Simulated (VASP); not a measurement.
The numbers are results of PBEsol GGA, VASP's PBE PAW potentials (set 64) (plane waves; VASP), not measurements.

The input files of a VASP run:

**INCAR**
```
SYSTEM = Tc
PREC = Accurate
ENCUT = 400
EDIFF = 1E-7
NELM = 100
ALGO = Normal
LREAL = .FALSE.
LASPH = .TRUE.
ISMEAR = 0
SIGMA = 0.05
GGA = PS
LMAXMIX = 4
LWAVE = .FALSE.
LCHARG = .FALSE.
LORBIT = 11
ICHARG = 11
```

### POSCAR
```
Tc
1
    2.4982060747     0.0000000000     0.0000000000
    0.0000000000     2.4982060747     0.0000000000
    0.0000000000     0.0000000000     2.4982060747
Tc
1
Direct
  0.0000000000   0.0000000000   0.0000000000
```

File KPOINTS:
```
k-points along high-symmetry lines
15
Line-mode
Reciprocal
  0.000000   0.000000   0.000000 ! GAMMA
  0.000000   0.500000   0.000000 ! X

  0.000000   0.500000   0.000000 ! X
  0.500000   0.500000   0.000000 ! M

  0.500000   0.500000   0.000000 ! M
  0.000000   0.000000   0.000000 ! GAMMA

  0.000000   0.000000   0.000000 ! GAMMA
  0.500000   0.500000   0.500000 ! R

  0.500000   0.500000   0.500000 ! R
  0.000000   0.500000   0.000000 ! X

  0.500000   0.500000   0.500000 ! R
  0.500000   0.500000   0.000000 ! M
```

POTCAR, in this order: Tc_pv (PBE.64 set). Program: vasp_std. Read from the step before: CHGCAR.

Output of the run:

### OUTCAR
```
 ion  position               nearest neighbor table
   1  0.000  0.000  0.000-
  LATTYP: Found a simple cubic cell.
 ALAT       =     2.4982060747
 Subroutine PRICEL returns:
 Original cell was already a primitive cell.
 Subroutine GETGRP returns: Found 48 space group operations
The static configuration has the point symmetry O_h .
The dynamic configuration has the point symmetry O_h .
 Subroutine INISYM returns: Found 48 space group operations
   k-points           NKPTS =     90   k-points in BZ     NKDIM =     90   number of bands    NBANDS=     10
   number of dos      NEDOS =    301   number of ions     NIONS =      1
   total plane-waves  NPLWV =   4096
   dimension x,y,z NGX =    16 NGY =   16 NGZ =   16
   dimension x,y,z NGXF=    32 NGYF=   32 NGZF=   32
   ions per type =               1
   PREC   = accura    normal or accurate (medium, high low for compatibility)
   ISTART =      0    job   : 0-new  1-cont  2-samecut
   ICHARG =     11    charge: 1-file 2-atom 10-const
   ISPIN  =      1    spin polarized calculation?
   LNONCOLLINEAR =      F non collinear calculations
   LSORBIT =      F    spin-orbit coupling
   INIWAV =      1    electr: 0-lowe 1-rand  2-diag
   ENCUT  =  400.0 eV  29.40 Ry    5.42 a.u.   4.07  4.07  4.07*2*pi/ulx,y,z
   NELM   =    100;   NELMIN=  2; NELMDL= -5     # of ELM steps
...
```

**OSZICAR**
```
       N       E                     dE             d eps       ncg     rms          rms(c)
DAV:   1     0.974303654123E+02    0.97430E+02   -0.72336E+03  1884   0.988E+02
DAV:   2    -0.110605440185E+02   -0.10849E+03   -0.10615E+03  1896   0.308E+02
DAV:   3    -0.126280981970E+02   -0.15676E+01   -0.15449E+01  1924   0.442E+01
DAV:   4    -0.126365874905E+02   -0.84893E-02   -0.84742E-02  1896   0.339E+00
DAV:   5    -0.126366608323E+02   -0.73342E-04   -0.73340E-04  1896   0.305E-01
DAV:   6    -0.126366619200E+02   -0.10877E-05   -0.10877E-05  1922   0.341E-02
DAV:   7    -0.126366619397E+02   -0.19650E-07   -0.20112E-07  1786   0.421E-03
   1 F= -.12636662E+02 E0= -.12635158E+02  d E =-.300781E-02
```

**OUTCAR**
```
 val. band max:       11.9244688985   @ k =   0.4643   0.5000   0.0000

 cond. band min:      11.9487016706   @ k =   0.0357   0.5000   0.0000



 k-point     1 :       0.0000    0.0000    0.0000
  band No.  band energies     occupation
      1     -26.8273      2.00000
      2     -26.8273      2.00000
      3     -26.8273      2.00000
      4       4.3273      2.00000
      5       6.3191      2.00000
      6       6.3191      2.00000
      7      14.4549      0.00000
      8      14.4549      0.00000
      9      14.4549      0.00000
     10      28.0482      0.00000

 k-point     2 :       0.0000    0.0357    0.0000
  band No.  band energies     occupation
      1     -26.8478      2.00000
      2     -26.8256      2.00000
      3     -26.8256      2.00000
      4       4.3697      2.00000
      5       6.3292      2.00000
      6       6.3651      2.00000
      7      14.4009      0.00000
      8      14.4009      0.00000
      9      14.4588      0.00000
     10      27.8061      0.00000

 k-point     3 :       0.0000    0.0714    0.0000
  band No.  band energies     occupation
      1     -26.9090      2.00000
      2     -26.8207      2.00000
      3     -26.8207      2.00000
      4       4.4927      2.00000
      5       6.3592      2.00000
      6       6.5046      2.00000
      7      14.2448      0.00000
      8      14.2448      0.00000
      9      14.4704      0.00000
     10      27.1667      0.00000

 k-point     4 :       0.0000    0.1071    0.0000
  band No.  band energies     occupation
      1     -27.0053      2.00000
      2     -26.8130      2.00000
      3     -26.8130      2.00000
      4       4.6836      2.00000
      5       6.4079      2.00000
      6       6.7420      2.00000
      7      14.0031      0.00000
      8      14.0031      0.00000
      9      14.4891      0.00000
     10      26.3059      0.00000

 k-point     5 :       0.0000    0.1429    0.0000
  band No.  band energies     occupation
...
```

The crystal is a metal: the "val. band max" and "cond. band min" in the log are only the nearest levels below and above the Fermi level at the sampled k-points, not the edges of a gap.

The density is held fixed in this step, so its total energy and stress have no physical meaning.

The structure was generated: Tc was put into the simple-cubic type (Pm-3m), which need not be its known phase. It was relaxed first.
